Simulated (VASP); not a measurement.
# Hf6B3Ru7W8 in VASP: notebook, part 3 of 3

VASP 6.6.1. Earlier steps stand in the parts before.

## 7. Single point, PBE

Contents of INCAR:

```
SYSTEM = Hf6B3Ru7W8
ALGO = Normal
EDIFF = 1E-6
ENCUT = 420
GGA = PE
GGA_COMPAT = .False.
ISIF = 2
ISMEAR = -1
ISYM = -1
LASPH = .True.
LCHARG = .False.
LREAL = Auto
LWAVE = .False.
NBANDS = 158
NELM = 120
PREC = Accurate
SIGMA = 0.262
```

Contents of KPOINTS:

```
explicit points
1
Reciprocal
  0.25000000   0.25000000   0.25000000 1
```

Contents of POSCAR:

```
Hf6B3Ru7W8
1.0
    7.3750040000     -0.1530220000     -0.0573130000
   -0.1530220000      7.2550850000     -0.1107270000
   -0.0573130000     -0.1107270000      6.9577420000
W Ru Hf B
8 7 6 3
Direct
    0.3155304837      0.5971872256      0.1471183825
    0.8142387522      0.6999461145      0.6488039365
    0.6788805633      1.0156581008      0.4525471707
    0.3217906489      0.8688288685      0.5048835673
    0.4458523182      0.0187752663      0.1547223313
    0.4364473377      0.1957529990      0.7756066909
   -0.0039835183      0.5165583760      0.3959963810
    0.7428496919      0.1048009746      0.9067854545
    0.5526851896      0.4939614096      0.8709982220
    0.7083096229      0.3332641377      0.2063154523
    0.3071224868      0.2746755630      0.3932469919
    0.5361439263      0.6125212457      0.4075057191
    0.2394388250      0.5588706261      0.6481390119
    0.6708806752      0.3344475857      0.5584740799
    0.4874132204      0.8256185468      0.7926412590
    0.0789824834      0.2012654317      0.0847467814
    0.0241744386      0.8490960965      0.3052745234
    0.1251353109      0.8546109536      0.8637157554
    0.7051115426      0.7458076461      0.0907031478
    0.0186922755      0.2229990017      0.6092134950
    0.9479177227      0.5374158458      0.9473513753
    0.2391814477      0.3867195858      0.9203937866
    0.8267080977      0.0403254605      0.2045582085
    0.3878544404      0.2987363803      0.0708008841
```

Potentials or basis: VASP PAW PBE potentials, release 64 (W_sv, Ru_pv, Hf_pv, B).

Launch:

```sh
cat potpaw_PBE.64/W_sv/POTCAR potpaw_PBE.64/Ru_pv/POTCAR potpaw_PBE.64/Hf_pv/POTCAR potpaw_PBE.64/B/POTCAR > POTCAR
mpirun -np 1 vasp_std > vasp.out
```

OUTCAR:

```text
SYSTEM = Hf6B3Ru7W8
   EDIFF = 1E-6
   ENCUT = 420
   GGA = PE
   ISIF = 2
   ISMEAR = -1
   ISYM = -1
   LASPH = .True.
   LREAL = Auto
   NELM = 120
   PREC = Accurate

 ion  position               nearest neighbor table
   1  0.316  0.597  0.147-  22 2.21  24 2.30  12 2.41   9 2.73  11 2.94   7 3.00  21 3.04  19 3.06
                            17 3.07  18 3.12   4 3.13   5 3.17  15 3.26  16 3.31
   2  0.814  0.700  0.649-   7 2.60  21 2.62  12 2.67  15 2.80  14 2.86  18 2.89   9 2.89   3 2.91
                            17 3.07  19 3.20  13 3.34   8 3.46
   3  0.679  0.016  0.453-  23 2.06  14 2.41   5 2.67   4 2.83   2 2.91  10 2.92  20 3.04  17 3.04
                            12 3.07  15 3.11  19 3.16   6 3.18   8 3.23  11 3.42
   4  0.322  0.869  0.505-  15 2.37  13 2.54  12 2.57  17 2.58   3 2.83   5 2.85  18 2.91   6 3.07
                            11 3.08   1 3.13  20 3.54
   5  0.446  0.019  0.155-  24 2.19   3 2.67  11 2.70  23 2.82  19 2.84   4 2.85   8 2.87  15 2.87
                            10 2.94   6 2.97  16 3.10   1 3.17  18 3.25  17 3.49
   6  0.436  0.196  0.776-  24 2.20  22 2.28   9 2.37  14 2.51   8 2.54  15 2.73  11 2.89   5 2.97
                             4 3.07   3 3.18  13 3.20  20 3.29  18 3.38  16 3.43
   7  0.996  0.517  0.396-  13 2.49  17 2.51   2 2.60  20 2.64  10 2.75  11 2.95  14 2.95   1 3.00
                            21 3.15  16 3.19  19 3.50
   8  0.743  0.105  0.907-  23 2.22   6 2.54  10 2.65  15 2.80  16 2.81   5 2.87  19 2.94  14 3.04
                            20 3.04   9 3.22   3 3.23  18 3.43  21 3.43   2 3.46
   9  0.553  0.494  0.871-  24 2.33   6 2.37  22 2.44  15 2.55  19 2.56  14 2.61   1 2.73  13 2.83
                            10 2.88   2 2.89  21 2.96   8 3.22
  10  0.708  0.333  0.206-  23 2.33  14 2.47  24 2.53   8 2.65   7 2.75  12 2.79   9 2.88   3 2.92
                            21 2.93   5 2.94  16 3.06  19 3.13  11 3.27
  11  0.307  0.275  0.393-  24 2.34  20 2.64   5 2.70  16 2.73  13 2.75   6 2.89  14 2.91  12 2.92
                             1 2.94   7 2.95   4 3.08  10 3.27   3 3.42
  12  0.536  0.613  0.408-   1 2.41  14 2.54   4 2.57   2 2.67  19 2.73  10 2.79  13 2.80  11 2.92
                             3 3.07  15 3.09
  13  0.239  0.559  0.648-  22 2.30   7 2.49   4 2.54  11 2.75  18 2.75  15 2.76  12 2.80   9 2.83
                            20 2.88  21 3.02   6 3.20   2 3.34
  14  0.671  0.334  0.558-   3 2.41  10 2.47   6 2.51  12 2.54   9 2.61  20 2.74   2 2.86  11 2.91
                             7 2.95   8 3.04  21 3.61
  15  0.487  0.826  0.793-   4 2.37   9 2.55  19 2.70   6 2.73  18 2.74  13 2.76   8 2.80   2 2.80
                             5 2.87  12 3.09   3 3.11   1 3.26
  16  0.079  0.201  0.085-  22 2.13  23 2.33  24 2.36  11 2.73   8 2.81  21 2.85  18 2.94  17 3.04
                            10 3.06   5 3.10   7 3.19   1 3.31  20 3.34   6 3.43  20 3.68
  17  0.024  0.849  0.305-  23 2.18   7 2.51   4 2.58  19 2.83  16 3.04   3 3.04   2 3.07   1 3.07
                            18 3.17  21 3.34  20 3.39   5 3.49
  18  0.125  0.855  0.864-  21 2.68  15 2.74  13 2.75   2 2.89   4 2.91  16 2.94   1 3.12  17 3.17
                             5 3.25  20 3.37   6 3.38   8 3.43  19 3.57
  19  0.705  0.746  0.091-  23 2.39   9 2.56  21 2.58  15 2.70  12 2.73  17 2.83   5 2.84   8 2.94
                             1 3.06  10 3.13   3 3.16   2 3.20   7 3.50  18 3.57
  20  0.019  0.223  0.609-   7 2.64  11 2.64  14 2.74  13 2.88  22 2.88   3 3.04   8 3.04  21 3.29
                             6 3.29  16 3.34  18 3.37  17 3.39   4 3.54  16 3.68
  21  0.948  0.537  0.947-  22 2.46  19 2.58   2 2.62  18 2.68  16 2.85  10 2.93   9 2.96  13 3.02
                             1 3.04   7 3.15  20 3.29  17 3.34   8 3.43  14 3.61
  22  0.239  0.387  0.920-  24 1.66  16 2.13   1 2.21   6 2.28  13 2.30   9 2.44  21 2.46  20 2.88

  23  0.827  0.040  0.205-   3 2.06  17 2.18   8 2.22  10 2.33  16 2.33  19 2.39   5 2.82
  24  0.388  0.299  0.071-  22 1.66   5 2.19   6 2.20   1 2.30   9 2.33  11 2.34  16 2.36  10 2.53

IMPORTANT INFORMATION: All symmetrisations will be switched off!
NOSYMM: (Re-)initialisation of all symmetry stuff for point group C_1.

----------------------------------------------------------------------------------------

                                     Primitive cell

  volume of cell :     372.0038

[... 87 lines left out ...]
   LASPH  =      T    aspherical Exc in radial PAW
   ENCUT  =  420.0 eV  30.87 Ry    5.56 a.u.  12.33 12.13 11.63*2*pi/ulx,y,z
   NELM   =    120;   NELMIN=  2; NELMDL= -5     # of ELM steps
   EDIFF  = 0.1E-05   stopping-criterion for ELM
   LREAL  =      T    real-space projection
   EDIFFG = 0.1E-04   stopping-criterion for IOM
   NSW    =      0    number of steps for IOM
   IBRION =     -1    ionic relax: 0-MD 1-quasi-New 2-CG
   NFREE  =      0    steps in history (QN), initial steepest desc. (CG)
   ISIF   =      2    stress and relaxation
   ISYM   =     -1    0-nonsym 1-usesym 2-fastsym
   POTIM  = 0.5000    time-step for ionic-motion
   TEBEG  =    0.0;   TEEND  =   0.0 temperature during run
   PSTRESS=    0.0 pullay stress
   NELECT =     279.0000    total number of electrons
   NUPDOWN=      -1.0000    fix difference up-down
   EMIN   =  10.00;   EMAX   =-10.00  energy-range for DOS
   EFERMI =   0.00;   METHOD = LEGACY
   ISMEAR =    -1;   SIGMA  =   0.26  broadening in eV -4-tet -1-fermi 0-gaus
   EFERMI_NEDOS =   21; number of points for ismear=-14 and -15
   IALGO  =     38    algorithm
   IMIX   =      4    mixing-type and parameters
     AMIX     =   0.40;   BMIX     =  1.00
     AMIX_MAG =   1.60;   BMIX_MAG =  1.00
  volume/ion in A,a.u.               =      15.50       104.60
  Fermi-wavevector in a.u.,A,eV,Ry     =   1.487398  2.810774 30.100876  2.212352
  Thomas-Fermi vector in A             =   2.600563
   LORBIT       =      0    0 simple, 1 ext, 2 COOP (PROOUT), +10 PAW based schemes
   GGA     = PE    functional components
   LHFCALC =     F    Hartree Fock is set to
   AEXX    =    0.0000 exact exchange contribution
   IVDW    =     0    specifies the selected vdW correction
   LEPSILON=     F    determine dielectric tensor
   LRPA    =     F    only Hartree local field effects (RPA)
 non-spin polarized calculation
  energy-cutoff  :      420.00
  volume of cell :      372.00
 maximum number of plane-waves:      7265
 NGX is ok and might be reduce to    50
   NGX = 25   NGY = 25   NGZ = 23

 number of electron     278.9999982 magnetization

 Free energy of the ion-electron system (eV)
  ---------------------------------------------------
  ext. energy  EPLUGINS =         0.00000000
  ---------------------------------------------------
  free energy    TOTEN  =      -243.04203055 eV

  energy without entropy =     -238.55887093  energy(sigma->0) =     -240.80045074

 E-fermi :   9.0555     XC(G=0): -12.8698

 val. band max:        9.0185322883   @ k =   0.2500   0.2500   0.2500
 cond. band min:       9.1276788532   @ k =   0.2500   0.2500   0.2500
 fundamental gap:      0.1091465649
 Fermi energy:         9.0554941284

 k-point     1 :       0.2500    0.2500    0.2500
  band No.  band energies     occupation
      1     -64.9667      2.00000
      2     -64.8975      2.00000
      3     -64.8129      2.00000
      4     -64.7426      2.00000
      5     -64.7053      2.00000
      6     -64.6581      2.00000
[... 143 lines left out ...]
    150      10.1302      0.03254
    151      10.2604      0.01992
 [bands above 151 left out]

------------------------ aborting loop because EDIFF is reached ----------------------------------------

  FORCE on cell =-STRESS in cart. coord.  units (eV):
  Direction    XX          YY          ZZ          XY          YZ          ZX
  --------------------------------------------------------------------------------------
  -------------------------------------------------------------------------------------
  Total       20.1809465     33.9830168     24.1196497     -2.0914327      1.7654844      5.1310623
  in kB       86.9170058    146.3609285    103.8805458     -9.0075591      7.6037373     22.0988926
  external PRESSURE =     112.3861600 kB  Pullay stress =       0.0000000 kB

 VOLUME and BASIS-vectors are now :
 -----------------------------------------------------------------------------
  energy-cutoff  :      420.00
  volume of cell :      372.00
      direct lattice vectors                 reciprocal lattice vectors
     7.375004000 -0.153022000 -0.057313000     0.135661925  0.002879094  0.001163306
    -0.153022000  7.255085000 -0.110727000     0.002879094  0.137928948  0.002218747
    -0.057313000 -0.110727000  6.957742000     0.001163306  0.002218747  0.143769681

 POSITION                                       TOTAL-FORCE (eV/Angst)
 -----------------------------------------------------------------------------------
      2.22722      4.26807      0.93940        -1.091034      0.729293     -0.488441
      5.86072      4.88173      4.39004        -0.668857      2.554538     -0.220315
      4.97841     -0.04039      3.10806        -1.248273     -2.042982      2.097024
      2.21132      6.19828      3.39820        -0.063680      2.859716     -1.068965
      3.27642      0.05086      1.04889         0.072519     -1.536203     -0.550890
      3.14439      1.26754      5.34978        -3.531286     -3.213858     -1.740461
[... 16 lines left out ...]
      6.07908      0.14341      1.37142        -2.092457      2.021919     -1.170567
      2.81066      2.10017      0.43731         1.433274      0.734774      1.276164
 -----------------------------------------------------------------------------------
    total drift:                                0.009104     -0.001491     -0.007194

  FREE ENERGIE OF THE ION-ELECTRON SYSTEM (eV)
  ---------------------------------------------------
  free  energy   TOTEN  =      -243.0420305499 eV

  energy  without entropy=     -238.5588709321  energy(sigma->0) =     -240.80045074
```

Wall time 93 s (1 thread of Intel Xeon 6975P-C (Granite Rapids), shared host); peak memory 0.37 GiB.

Results:

* Free energy: -243.0420 eV
* Pressure: 11.2 GPa
* Largest force: 5.082 eV/Å
* Band gap on the k mesh: zero (an odd number of electrons rules out a gap without spin polarisation)

Forces on the atoms (eV/Å):
```
W   -1.091  0.729 -0.488
W   -0.669  2.555 -0.220
W   -1.248 -2.043  2.097
W   -0.064  2.860 -1.069
W    0.073 -1.536 -0.551
W   -3.531 -3.214 -1.740
W   -0.615 -2.127 -1.753
W    0.631  0.378 -2.100
Ru   0.744  0.288  1.143
Ru  -0.277 -0.480 -1.476
Ru   1.417 -0.218 -0.079
Ru   0.199  0.612  1.439
Ru  -0.371 -0.791  1.191
Ru   1.373  1.282  1.892
Ru   1.457  0.060  0.607
Hf  -0.704 -0.728  2.360
Hf   1.479  0.334 -0.574
Hf   0.781  1.958 -0.429
Hf  -1.062  1.443  1.550
Hf   0.656 -1.845  1.245
Hf   1.082 -4.525  0.223
B    0.400  2.251 -3.373
B   -2.092  2.022 -1.171
B    1.433  0.735  1.276
```

Stress tensor (GPa, compression positive):
```
 8.69 -0.90  2.21
-0.90 14.64  0.76
 2.21  0.76 10.39
```

Levels at points of the mesh, in eV from the Fermi level:
```
           k point  band 136  band 137  band 138  band 139  band 140  band 141  band 142  band 143  band 144  band 145
(0.25, 0.25, 0.25)     -0.48     -0.33     -0.21     -0.11     -0.04      0.07      0.21      0.31      0.40      0.53
```

Caveat: the atoms stand as in a frame of molecular dynamics; spin-orbit coupling is left out, which moves the levels of the heavy elements.

## 8. Summary

```tsv
cell	smearing	gap on the mesh (eV)	pressure (GPa)	largest force (eV/Å)
as given, atomic positions A	fermi-dirac 0.3637 eV	none	12.6	5.47
as given, atomic positions B	fermi-dirac 0.3637 eV	none	15.9	7.23
as given, atomic positions C	fermi-dirac 0.3637 eV	none	16.3	6.20
as given, atomic positions D	fermi-dirac 0.262 eV	none	17.9	7.89
as given, atomic positions E	fermi-dirac 0.262 eV	none	15.2	6.11
as given, atomic positions F	fermi-dirac 0.262 eV	none	11.2	5.08
```

Alike in all rows: task single point; level PBE; potentials or basis VASP PAW PBE potentials, release 64 (W_sv, Ru_pv, Hf_pv, B); no spin polarisation; k mesh 1 × 1 × 1, shifted; cutoff (eV) 420.

Caveats: the atoms stand as in a frame of molecular dynamics; spin-orbit coupling is left out, which moves the levels of the heavy elements; so wide a smearing shifts energies and pressures (at least some runs).

Total energies depend on the potentials used, so only differences within one code and one set of settings carry meaning.
